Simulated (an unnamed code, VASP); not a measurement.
# H3C2N (liquid acetonitrile at 300 K): VASP beside the unnamed code, part 2 of 3

Wanted: the spread between two codes on one cell, functional and k mesh. Of the first pair: The cell is taken from a series of runs on this material, whose earlier steps may have relaxed, scaled, displaced or heated it; both programs get it as it stands.

VASP 6.6.1 and the unnamed code.

So far: The starting structure; the unnamed code: single point, PBE with D3(BJ), pair 1.

### 3. VASP: single point, PBE with D3(BJ), pair 1

Level of this step: PBE with D3(BJ); plane waves and PAW (C, N, H) (VASP).

The same cell, functional and mesh now go to VASP, with its own data sets.

Lines of VASP's logs that name or quote its potential files are left out.

INCAR

```
SYSTEM = H3C2N
PREC = Accurate
ENCUT = 600
EDIFF = 1E-06
NELM = 120
ISMEAR = 0
SIGMA = 0.01
LREAL = Auto
ALGO = Normal
GGA = PE
IVDW = 12
NBANDS = 288
LORBIT = 11
LWAVE = .FALSE.
LCHARG = .FALSE.
ISIF = 2
LASPH = .TRUE.
GGA_COMPAT = .FALSE.
EFERMI = MIDGAP
NCORE = 4
```

POSCAR

```
H3C2N
1.0
   11.7989700000     -0.1980300000     -0.2126300000
   -0.1980300000     11.2727300000      0.2446400000
   -0.2126300000      0.2446400000     12.2303800000
C N H
46 23 69
Direct
    0.2253300000      0.4396700000      0.1025100000
    0.2341800000      0.3272200000      0.0513700000
    0.7093300000      0.0058600000      0.9247100000
    0.7017300000      0.9151600000      0.8444300000
    0.7072200000      0.5413500000      0.2444000000
    0.5858000000      0.5206200000      0.2433800000
    0.7945300000      0.9705100000      0.2498700000
    0.7347200000      0.8849800000      0.3202600000
    0.8167200000      0.4549300000      0.7966700000
    0.9192700000      0.4382500000      0.8628900000
    0.0159200000      0.6842000000      0.3800900000
    0.0016600000      0.5956000000      0.2983000000
    0.2211100000      0.5551600000      0.7683300000
    0.1294500000      0.5398600000      0.6879500000
    0.2366000000      0.0657300000      0.5617400000
    0.3210600000      0.0549800000      0.4803600000
    0.0141600000      0.7151800000      0.0002600000
    0.9005900000      0.7343300000      0.0344900000
    0.4694100000      0.2532500000      0.8397100000
    0.4635100000      0.1393800000      0.7894200000
    0.9272500000      0.8162900000      0.6287000000
    0.9441200000      0.9121800000      0.5481900000
    0.4930900000      0.2154400000      0.2069000000
    0.5017500000      0.1027800000      0.1561200000
    0.6001500000      0.4407300000      0.5660100000
    0.6998300000      0.5132100000      0.5393400000
    0.6496300000      0.0497300000      0.5521400000
    0.7171600000      0.1206100000      0.6273000000
    0.5307200000      0.6902500000      0.9868800000
    0.5228700000      0.6148700000      0.8937800000
[... 102 atom lines left out ...]
    0.9401500000      0.3924100000      0.5137800000
    0.9511400000      0.2360600000      0.5424200000
    0.0092800000      0.3018900000      0.4206800000
    0.0892700000      0.0907900000      0.7517400000
    0.9592500000      0.1666900000      0.7617600000
    0.0878300000      0.2261300000      0.8237700000
```

KPOINTS

```
Automatic mesh
0
Gamma
1 1 1
0 0 0
```

The projector-augmented-wave data sets are C, N and H (PBE family, release 64).

Started as:

```console
$ mpirun -np 16 vasp_gam
```

Numbers of over 12 decimals in the logs are rounded to 6 here.

What it wrote:

```text
[banner, memory and clock lines left out]
running   16 mpi-ranks, on    1 nodes
[...]
LDA part: xc-table for (Slater+PW92), standard interpolation
 POSCAR, INCAR and KPOINTS ok, starting setup
[...]
entering main loop
       N       E                     dE             d eps       ncg     rms          rms(c)
DAV:   1     0.270153444394E+04    0.27015E+04   -0.19959E+05   584   0.130E+03
DAV:   2    -0.589225568786E+03   -0.32908E+04   -0.31125E+04   744   0.288E+02
DAV:   3    -0.925721615182E+03   -0.33650E+03   -0.33312E+03   728   0.931E+01
DAV:   4    -0.933884169247E+03   -0.81626E+01   -0.81278E+01   712   0.168E+01
[...]
DAV:  16    -0.849896507834E+03    0.12532E-04   -0.25835E-05   720   0.174E-02    0.960E-03
DAV:  17    -0.849896505585E+03    0.22495E-05   -0.27126E-05   776   0.150E-02    0.488E-03
DAV:  18    -0.849896505504E+03    0.80527E-07   -0.97342E-06   672   0.664E-03
   1 F= -.85745473E+03 E0= -.85745473E+03  d E =0.000000E+00
```

OUTCAR, selected parts (step 3):

```text
  FREE ENERGIE OF THE ION-ELECTRON SYSTEM (eV)
  ---------------------------------------------------
  free  energy   TOTEN  =      -857.4547331023 eV

  energy  without entropy=     -857.4547331023  energy(sigma->0) =     -857.45473310
```

The run ends at a pressure of 0.16 GPa, with forces up to 0.41 eV/Å.

### 4. Comparison

Known differences besides the potentials themselves: fixed occupations in the unnamed code, narrow Gaussian smearing in VASP; the cutoff is 420 eV in the unnamed code and 600 eV in VASP (PREC = Accurate, projectors in real space). Total energies have different zeros and are not compared.

The two programs side by side:

```
              quantity  unnamed  VASP  difference
        pressure (GPa)   -0.02   0.16       -0.17
gap on the k mesh (eV)   6.657  6.667      -0.010
```

Forces on 7 of the 138 atoms, those with the largest forces and the largest differences (eV/Å; atoms numbered as in POSCAR):

```
atom         unnamed x, y, z            VASP x, y, z
 C12    -0.001, 0.009, 0.009     0.035, 0.284, 0.279
 C26   -0.009, -0.017, 0.008   -0.322, -0.224, 0.093
 C32  -0.003, -0.012, -0.002   0.026, -0.380, -0.123
 N52   0.001, -0.007, -0.008  -0.035, -0.285, -0.279
 N59    0.014, 0.011, -0.003    0.329, 0.221, -0.090
 N62     0.001, 0.013, 0.003    -0.027, 0.382, 0.126
 N67    0.007, -0.007, 0.014    0.119, -0.192, 0.328
```

The forces differ by 128 meV/Å r.m.s., where the r.m.s. force is 0.004 eV/Å in the unnamed code and 0.128 eV/Å in VASP: the atoms lie near their places of rest in the unnamed code, so a percentage would say little (all taken over all components). A gap on the mesh is an upper bound, since the band edges may lie between its points.

### 5. VASP: single point, PBE with D3(BJ), pair 2

With cell and atoms fixed, the geometry can't cause a difference; cores, projectors, grids and the points listed under the comparison can. The cell compared in this pair holds 2010.15 Å³, against 1625.05 Å³ for the pair before.

INCAR is that of step 3.

POSCAR

```
H3C2N
1.0
   12.6204800000      0.0000000000      0.0000000000
    0.0000000000     12.6204800000      0.0000000000
    0.0000000000      0.0000000000     12.6204800000
C N H
46 23 69
Direct
    0.2226500000      0.4424700000      0.0652700000
    0.2299900000      0.3281100000      0.0670100000
    0.7073300000      0.9641300000      0.9519100000
    0.7542600000      0.9139600000      0.8629100000
    0.6671900000      0.5355600000      0.2763900000
    0.5662200000      0.4838700000      0.2636200000
    0.7625000000      0.0366800000      0.2928500000
    0.7346200000      0.9184000000      0.2957000000
    0.8388900000      0.4510800000      0.8261600000
    0.9429800000      0.4278900000      0.8865700000
    0.0900800000      0.6909600000      0.3486600000
    0.0210600000      0.6237500000      0.2888400000
    0.2036200000      0.5514700000      0.7348000000
    0.1201100000      0.5930500000      0.6685700000
    0.2605100000      0.0612800000      0.5377000000
    0.3520000000      0.9960300000      0.5078500000
    0.0229400000      0.6605700000      0.0244400000
    0.9762600000      0.7470500000      0.0817200000
    0.4176600000      0.3454700000      0.8210200000
    0.4359300000      0.2354800000      0.7935200000
    0.8635400000      0.7764200000      0.5814100000
    0.9412800000      0.8622100000      0.5807600000
    0.4652000000      0.2105800000      0.1887300000
    0.4936900000      0.1140600000      0.1357400000
    0.5651400000      0.4057600000      0.5591300000
    0.6612600000      0.4740400000      0.5523300000
    0.6885700000      0.0587800000      0.5965700000
    0.7282500000      0.1529600000      0.6566700000
    0.5577300000      0.7466800000      0.9013000000
    0.5395500000      0.6485400000      0.8496000000
[... 102 atom lines left out ...]
    0.9552200000      0.4124400000      0.5737500000
    0.0168800000      0.2825100000      0.5786500000
    0.0406200000      0.3721300000      0.4766300000
    0.0427800000      0.1003800000      0.7863200000
    0.0119600000      0.2338200000      0.7953400000
    0.1169100000      0.1826000000      0.8793100000
```

KPOINTS is that of step 3.

Started as:

```console
$ mpirun -np 16 vasp_gam
```

What it wrote:

```text
[... set-up lines as in an earlier step ...]
 entering main loop
       N       E                     dE             d eps       ncg     rms          rms(c)
DAV:   1     0.281295631258E+04    0.28130E+04   -0.19160E+05   584   0.127E+03
DAV:   2    -0.536886409294E+03   -0.33498E+04   -0.31913E+04   736   0.279E+02
DAV:   3    -0.922991567250E+03   -0.38611E+03   -0.38266E+03   736   0.962E+01
DAV:   4    -0.933439879098E+03   -0.10448E+02   -0.10396E+02   712   0.187E+01
[...]
DAV:  18    -0.844425791188E+03    0.58471E-05   -0.20449E-05   720   0.114E-02    0.434E-03
DAV:  19    -0.844425789466E+03    0.17220E-05   -0.47062E-06   672   0.539E-03    0.249E-03
DAV:  20    -0.844425788491E+03    0.97436E-06   -0.59959E-07   488   0.334E-03
   1 F= -.85043963E+03 E0= -.85043963E+03  d E =0.000000E+00
```

OUTCAR, selected parts (step 5):

```text
  FREE ENERGIE OF THE ION-ELECTRON SYSTEM (eV)
  ---------------------------------------------------
  free  energy   TOTEN  =      -850.4396290809 eV

  energy  without entropy=     -850.4396290809  energy(sigma->0) =     -850.43962908
```

The run ends at a pressure of 0.46 GPa, with forces up to 3.8 eV/Å.

### 6. The unnamed code: single point, PBE with D3(BJ), pair 2

The same cell, functional and mesh now go to the unnamed code, which takes its cutoff from its data sets.

The cell is taken from a series of runs on this material, whose earlier steps may have relaxed, scaled, displaced or heated it; both programs get it as it stands.

input.yaml

```yaml
crystal:
  lattice:
    - [12.62048, 0.0, 0.0]
    - [0.0, 12.62048, 0.0]
    - [0.0, 0.0, 12.62048]
  atoms:
    - { symbol: C, position: [0.22265, 0.44247, 0.06527] }
    - { symbol: C, position: [0.22999, 0.32811, 0.06701] }
    - { symbol: "N", position: [0.22203, 0.23513, 0.06638] }
    - { symbol: H, position: [0.28926, 0.4768, 0.11192] }
    - { symbol: H, position: [0.2239, 0.47246, 0.98223] }
    - { symbol: H, position: [0.14976, 0.46828, 0.09882] }
    - { symbol: C, position: [0.70733, 0.96413, 0.95191] }
    - { symbol: C, position: [0.75426, 0.91396, 0.86291] }
    - { symbol: "N", position: [0.78987, 0.87269, 0.78769] }
    - { symbol: H, position: [0.62688, 0.9273, 0.96776] }
    - { symbol: H, position: [0.76352, 0.95932, 0.01895] }
    - { symbol: H, position: [0.69634, 0.04873, 0.9373] }
    - { symbol: C, position: [0.66719, 0.53556, 0.27639] }
    - { symbol: C, position: [0.56622, 0.48387, 0.26362] }
    - { symbol: "N", position: [0.4793, 0.45526, 0.25416] }
    - { symbol: H, position: [0.72215, 0.47637, 0.29968] }
    - { symbol: H, position: [0.70019, 0.56535, 0.20519] }
    - { symbol: H, position: [0.6591, 0.60174, 0.33096] }
    - { symbol: C, position: [0.7625, 0.03668, 0.29285] }
    - { symbol: C, position: [0.73462, 0.9184, 0.2957] }
    - { symbol: "N", position: [0.70651, 0.83161, 0.29813] }
    - { symbol: H, position: [0.79797, 0.05865, 0.21533] }
    - { symbol: H, position: [0.69648, 0.08716, 0.31062] }
    - { symbol: H, position: [0.82118, 0.05845, 0.35009] }
    - { symbol: C, position: [0.83889, 0.45108, 0.82616] }
    - { symbol: C, position: [0.94298, 0.42789, 0.88657] }
    - { symbol: "N", position: [0.02545, 0.42215, 0.92827] }
    - { symbol: H, position: [0.7772, 0.39459, 0.84808] }
    - { symbol: H, position: [0.80799, 0.52907, 0.84409] }
    - { symbol: H, position: [0.85066, 0.44947, 0.73952] }
    - { symbol: C, position: [0.09008, 0.69096, 0.34866] }
    - { symbol: C, position: [0.02106, 0.62375, 0.28884] }
    - { symbol: "N", position: [0.95575, 0.56621, 0.25473] }
    - { symbol: H, position: [0.11969, 0.756, 0.3041] }
    - { symbol: H, position: [0.05864, 0.7175, 0.4235] }
    - { symbol: H, position: [0.1552, 0.64635, 0.3761] }
    - { symbol: C, position: [0.20362, 0.55147, 0.7348] }
    - { symbol: C, position: [0.12011, 0.59305, 0.66857] }
    - { symbol: "N", position: [0.04507, 0.61982, 0.62319] }
    - { symbol: H, position: [0.26028, 0.61199, 0.75778] }
    - { symbol: H, position: [0.16593, 0.53331, 0.80629] }
    - { symbol: H, position: [0.24052, 0.47153, 0.7125] }
    - { symbol: C, position: [0.26051, 0.06128, 0.5377] }
    - { symbol: C, position: [0.352, 0.99603, 0.50785] }
    - { symbol: "N", position: [0.41948, 0.93941, 0.48436] }
    - { symbol: H, position: [0.24346, 0.05104, 0.62086] }
    - { symbol: H, position: [0.2747, 0.14599, 0.51125] }
    - { symbol: H, position: [0.19466, 0.0318, 0.49361] }
    - { symbol: C, position: [0.02294, 0.66057, 0.02444] }
    - { symbol: C, position: [0.97626, 0.74705, 0.08172] }
    - { symbol: "N", position: [0.94224, 0.81746, 0.12928] }
    - { symbol: H, position: [0.02311, 0.66886, 0.94102] }
    - { symbol: H, position: [0.10556, 0.65422, 0.04713] }
    - { symbol: H, position: [0.98703, 0.5813, 0.03829] }
    - { symbol: C, position: [0.41766, 0.34547, 0.82102] }
    - { symbol: C, position: [0.43593, 0.23548, 0.79352] }
    - { symbol: "N", position: [0.4385, 0.14351, 0.78518] }
    - { symbol: H, position: [0.33596, 0.34597, 0.85805] }
    - { symbol: H, position: [0.4789, 0.37091, 0.87454] }
    - { symbol: H, position: [0.40815, 0.39473, 0.74945] }
    - { symbol: C, position: [0.86354, 0.77642, 0.58141] }
    - { symbol: C, position: [0.94128, 0.86221, 0.58076] }
    - { symbol: "N", position: [0.00133, 0.93309, 0.57961] }
    - { symbol: H, position: [0.78712, 0.82, 0.58041] }
    - { symbol: H, position: [0.87035, 0.74515, 0.50351] }
    - { symbol: H, position: [0.87555, 0.71976, 0.64069] }
    - { symbol: C, position: [0.4652, 0.21058, 0.18873] }
    - { symbol: C, position: [0.49369, 0.11406, 0.13574] }
    - { symbol: "N", position: [0.50354, 0.0305, 0.09583] }
    - { symbol: H, position: [0.39661, 0.19189, 0.24204] }
    - { symbol: H, position: [0.53082, 0.23386, 0.24333] }
    - { symbol: H, position: [0.43962, 0.27634, 0.13995] }
    - { symbol: C, position: [0.56514, 0.40576, 0.55913] }
    - { symbol: C, position: [0.66126, 0.47404, 0.55233] }
    - { symbol: "N", position: [0.72914, 0.53652, 0.54395] }
    - { symbol: H, position: [0.58118, 0.32197, 0.52348] }
    - { symbol: H, position: [0.54481, 0.38443, 0.63859] }
    - { symbol: H, position: [0.50239, 0.45028, 0.51006] }
    - { symbol: C, position: [0.68857, 0.05878, 0.59657] }
    - { symbol: C, position: [0.72825, 0.15296, 0.65667] }
    - { symbol: "N", position: [0.76524, 0.22928, 0.69043] }
    - { symbol: H, position: [0.75094, 0.00711, 0.5764] }
    - { symbol: H, position: [0.61772, 0.0139, 0.63481] }
    - { symbol: H, position: [0.65927, 0.08775, 0.52154] }
    - { symbol: C, position: [0.55773, 0.74668, 0.9013] }
    - { symbol: C, position: [0.53955, 0.64854, 0.8496] }
    - { symbol: "N", position: [0.52535, 0.56804, 0.81089] }
    - { symbol: H, position: [0.50272, 0.75528, 0.96617] }
    - { symbol: H, position: [0.6304, 0.75004, 0.94438] }
    - { symbol: H, position: [0.5546, 0.82116, 0.85567] }
    - { symbol: C, position: [0.06321, 0.00267, 0.23579] }
    - { symbol: C, position: [0.10666, 0.1011, 0.26446] }
    - { symbol: "N", position: [0.14584, 0.17304, 0.30629] }
    - { symbol: H, position: [0.05516, 0.9534, 0.30785] }
    - { symbol: H, position: [0.98422, 0.01558, 0.2169] }
    - { symbol: H, position: [0.10209, 0.96229, 0.17305] }
    - { symbol: C, position: [0.24297, 0.99958, 0.91704] }
    - { symbol: C, position: [0.25534, 0.88849, 0.8722] }
    - { symbol: "N", position: [0.27413, 0.80136, 0.84255] }
    - { symbol: H, position: [0.26456, 0.0634, 0.86426] }
    - { symbol: H, position: [0.16295, 0.00451, 0.9478] }
    - { symbol: H, position: [0.29132, 0.01079, 0.99204] }
    - { symbol: C, position: [0.50702, 0.71283, 0.58381] }
    - { symbol: C, position: [0.41421, 0.64918, 0.57447] }
    - { symbol: "N", position: [0.34443, 0.59889, 0.54728] }
    - { symbol: H, position: [0.56655, 0.67767, 0.63517] }
    - { symbol: H, position: [0.54454, 0.73696, 0.50825] }
    - { symbol: H, position: [0.48434, 0.78772, 0.62103] }
    - { symbol: C, position: [0.45078, 0.7844, 0.23653] }
    - { symbol: C, position: [0.35341, 0.72972, 0.21863] }
    - { symbol: "N", position: [0.26888, 0.69207, 0.20456] }
    - { symbol: H, position: [0.50482, 0.72988, 0.26866] }
    - { symbol: H, position: [0.48684, 0.81296, 0.16707] }
    - { symbol: H, position: [0.43607, 0.84453, 0.29372] }
    - { symbol: C, position: [0.92313, 0.28902, 0.16805] }
    - { symbol: C, position: [0.8157, 0.31607, 0.14007] }
    - { symbol: "N", position: [0.72873, 0.33247, 0.12192] }
    - { symbol: H, position: [0.91346, 0.23137, 0.23069] }
    - { symbol: H, position: [0.97306, 0.2481, 0.10126] }
    - { symbol: H, position: [0.97432, 0.34511, 0.20284] }
    - { symbol: C, position: [0.25123, 0.38842, 0.3732] }
    - { symbol: C, position: [0.28506, 0.35229, 0.48225] }
    - { symbol: "N", position: [0.31877, 0.31609, 0.5599] }
    - { symbol: H, position: [0.17284, 0.37571, 0.35744] }
    - { symbol: H, position: [0.26613, 0.4714, 0.36763] }
    - { symbol: H, position: [0.29078, 0.35024, 0.30933] }
    - { symbol: C, position: [0.98212, 0.34433, 0.52743] }
    - { symbol: C, position: [0.89833, 0.28811, 0.46159] }
    - { symbol: "N", position: [0.82639, 0.25281, 0.41692] }
    - { symbol: H, position: [0.95522, 0.41244, 0.57375] }
    - { symbol: H, position: [0.01688, 0.28251, 0.57865] }
    - { symbol: H, position: [0.04062, 0.37213, 0.47663] }
    - { symbol: C, position: [0.03822, 0.16775, 0.84376] }
    - { symbol: C, position: [0.96193, 0.13715, 0.92591] }
    - { symbol: "N", position: [0.90673, 0.10953, 0.99296] }
    - { symbol: H, position: [0.04278, 0.10038, 0.78632] }
    - { symbol: H, position: [0.01196, 0.23382, 0.79534] }
    - { symbol: H, position: [0.11691, 0.1826, 0.87931] }
kpoints:
  mp_grid: { grid: [1, 1, 1] }
hamiltonian:
  xc: pbe
  dispersion: d3bj
scf:
  occupations: { method: fixed }
output:
  forces: true
  stress: true
  populations: true
  dos:
    method: { smearing: { sigma: 0.15 } }
    de: 0.1
    projected: { site_lists: { C: [C], H: [H], "N": ["N"] } }
  eigenvalues: true
```

Started as:

```console
$ dft run input.yaml --threads 4 --pin off --max-ram 8192MiB --backend cpu --events-out ev --progress --plain --runs-dir out
```

What it wrote:

```text
[...]
Crystal: 138 atoms, lattice volume = 2010.146 Å³
Basis set: ecut = 420 eV, 39127 PW (Γ), exchange–correlation on 180×180×180 points (8 copies of the dense FFT grid, shifted against one another)
Bands: 322, of which v1, the nominal top of the filled ones, is band 184 counted from 1 (183 counted from 0)
Symmetry: 1 space group operations
[...]
k-points: 1
[...]
--- Löwdin populations: 138 sites ---
  site symbol       q [e]
     0      C      4.4772
     1      C      3.7831
     2      N      5.2267
     3      H      0.7545
     4      H      0.7715
     5      H      0.7457
     6      C      4.4727
     7      C      3.7769
[...]
134      N      5.2122
   135      H      0.7524
   136      H      0.7575
   137      H      0.7650
  spilling = 0.016241 (of n_electrons = 368.000000)
[key lines of the parts left out:]
SCF converged after 10 iterations
Free energy (F): -21470.918329 eV
Fermi energy:    -3.674948 eV
P = ⅓ Tr σ = 0.3217 GPa (3.217 kbar)
```

Run time: 35 s. Hardware: 4 threads of Arm Neoverse V1, shared host; peak memory 2.2 GiB.

### 7. Differences

Both answers:

```
              quantity  unnamed  VASP  difference
        pressure (GPa)    0.32   0.46       -0.14
gap on the k mesh (eV)   5.963  5.974      -0.011
```

Forces on 8 of the 138 atoms, those with the largest forces and the largest differences (eV/Å; atoms numbered as in POSCAR):

```
atom         unnamed x, y, z            VASP x, y, z
  C8    0.539, 3.292, -0.021    0.680, 3.731, -0.034
 C21   -0.336, 2.895, -1.416   -0.326, 2.889, -1.402
 C36    2.043, 1.105, -0.469    2.455, 1.400, -0.314
 C40    2.879, -0.036, 0.303    3.379, -0.135, 0.407
 C41     2.059, 0.242, 2.388     2.054, 0.234, 2.402
 N64  -2.392, -1.635, -0.555  -2.800, -1.928, -0.712
 N66   -2.589, 0.498, -0.622   -3.083, 0.592, -0.725
H130  -2.948, -0.583, -0.056  -2.952, -0.585, -0.057
```

The forces differ by 134 meV/Å r.m.s., which is 14.3 % of the r.m.s. force of 0.937 eV/Å (both taken over all components). A gap on the mesh is an upper bound, since the band edges may lie between its points.

(Part 2 of 3 ends here.)

[Lines on the potential files, build, host, timing and source positions are cut from VASP's logs without a mark.]

[Logs are printed without paths, hosts, clocks, repeated set-up lines and the standing remarks that a program may print on its own settings, such as how far it seeks lower states.]

[Hosts, paths, dates, database ids (printed as entryN), source tags and the programs' standing remarks are cut or masked in the printed files.]

[VASP runs that did not converge can be left out without a line of their own.]
